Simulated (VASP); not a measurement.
All values below come from LDA (Ceperley-Alder, Perdew-Zunger), VASP's LDA PAW potentials (set 64) (plane waves; VASP).

VASP ran on this input.

### INCAR
```
# general
SYSTEM  = MnAs
PREC    = Accurate
ENCUT   = 300
LREAL   = .False.
LASPH   = .True.

# electronic loop
EDIFF   = 1E-6
NELM    = 100
ALGO    = Normal
LMAXMIX = 4

# smearing
ISMEAR  = -1
SIGMA   = 0.1

# spin
ISPIN   = 2
MAGMOM  = 2*3.5 2*0.0

# ions
ISIF    = 2

# output
LWAVE   = .False.
LCHARG  = .False.
LORBIT  = 11
```

POSCAR:
```
MnAs
1
    1.8600000000    -3.2216140000     0.0000000000
    1.8600000000     3.2216140000     0.0000000000
    0.0000000000     0.0000000000     5.7000000000
Mn As
2 2
Direct
  0.0000000000   0.0000000000   0.5000000000
  0.0000000000   0.0000000000   0.0000000000
  0.3333330000   0.6666670000   0.2500000000
  0.6666670000   0.3333330000   0.7500000000
```

KPOINTS:
```
Automatic mesh
0
Gamma
5 5 3
0 0 0
```

POTCAR, in this order: Mn_pv As (LDA.64 set). Program: vasp_std.

Problem. What will the output report for the number of irreducible k-points (NKPTS), largest plane-wave count, number of space-group operations, FFT grid (NGX, NGY, NGZ)?

Solution. 
```
Item                                          Result
--------------------------------------  ------------
number of irreducible k-points (NKPTS)            10
largest plane-wave count                         815
number of space-group operations                  24
FFT grid (NGX, NGY, NGZ)                24 × 24 × 32
```

The structure is a typed MnAs crystal. The cell was not relaxed at this level. The k-mesh is coarse (spacing up to 0.39 per Å, 2π included). The counts above follow from the input and aren't quantities to converge. The run is one of a series of settings (GGA removed, POTCAR Mn_pv As (LDA.64 set) against the base run), some of them coarse on purpose.
